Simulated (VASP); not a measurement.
Level of theory: PBEsol GGA, VASP's PBE PAW potentials (set 64) (plane waves; VASP).

Gaps are without spin-orbit coupling.

| Property | Value |
|---|---|
| volume per atom | 25.83 Å³/atom |
| band gap (over mesh and band path) | 2.49 eV |
| smallest direct gap (over mesh and band path) | 2.49 eV |
| Hill bulk modulus | 15.0 GPa |
| Hill shear modulus | 11.9 GPa |

### Question
Which relaxed crystal gives these values?
A) InP, F-43m (216)
B) CsH, Pm-3m (221)
C) MgS, P6_3mc (186)
D) SnS2, P-3m1 (164)

### Answer
B, CsH, Pm-3m (221)
